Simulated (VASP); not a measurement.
BN (hex): the band gap from VASP (plane waves, PAW) at several levels of theory. Gaps are without spin-orbit coupling. Each level names its cell: its own relaxed one, PBE's, or the starting one. A gap is the smallest over the k-mesh and a band path; hybrids may have named points in place of the path, and GW has the mesh alone. Without a dispersion term in the relaxation, distances and binding between the weakly bound layers, chains or molecules are unreliable, and so is what depends on them. mBJ is a potential without an energy functional, so only the levels count.

```json
[
 {"level": "LDA (own cell)", "band gap (eV)": "4.00"},
 {"level": "PBE (own cell) [volume +16 % from the start]", "band gap (eV)": "4.47"},
 {"level": "PBEsol (own cell)", "band gap (eV)": "4.19"},
 {"level": "RPBE (own cell) [volume +38 % from the start]", "band gap (eV)": "4.45"},
 {"level": "AM05 (own cell) [volume +17 % from the start]", "band gap (eV)": "4.46"},
 {"level": "PBE-D3(BJ) (own cell)", "band gap (eV)": "4.24"},
 {"level": "PBE-D4 (own cell)", "band gap (eV)": "4.19"},
 {"level": "optB88-vdW (starting cell)", "band gap (eV)": "4.24"},
 {"level": "rev-vdW-DF2 (own cell)", "band gap (eV)": "4.15"},
 {"level": "revTPSS (own cell)", "band gap (eV)": "4.52"},
 {"level": "SCAN (own cell)", "band gap (eV)": "4.77"},
 {"level": "r2SCAN (own cell)", "band gap (eV)": "4.87"},
 {"level": "mBJ (TB09) (PBE cell) [volume +16 % from the start]", "band gap (eV)": "6.30"}
]
```

The cell of the LDA (own cell) run:

```cif
data_B2N2
_chemical_formula_sum 'B2 N2'
_space_group_name_H-M_alt 'P 1'
_space_group_IT_number 1
_cell_length_a 2.49069
_cell_length_b 2.49069
_cell_length_c 6.46136
_cell_angle_alpha 90.000
_cell_angle_beta 90.000
_cell_angle_gamma 120.000
loop_
_space_group_symop_operation_xyz
  'x, y, z'
loop_
_atom_site_label
_atom_site_type_symbol
_atom_site_fract_x
_atom_site_fract_y
_atom_site_fract_z
_atom_site_occupancy
B1 B 0.33333 0.66667 0.25000 1
B2 B 0.66667 0.33333 0.75000 1
N1 N 0.66667 0.33333 0.25000 1
N2 N 0.33333 0.66667 0.75000 1
```

Only levels that ran to the end are used. Left out are those held back, those with too coarse a band path, GW runs whose mesh misses a band edge, hybrids' fits of cells that aren't cubic and levels without matching references; a question may draw on a part of the rest.

The compound is BN in the hex structure.
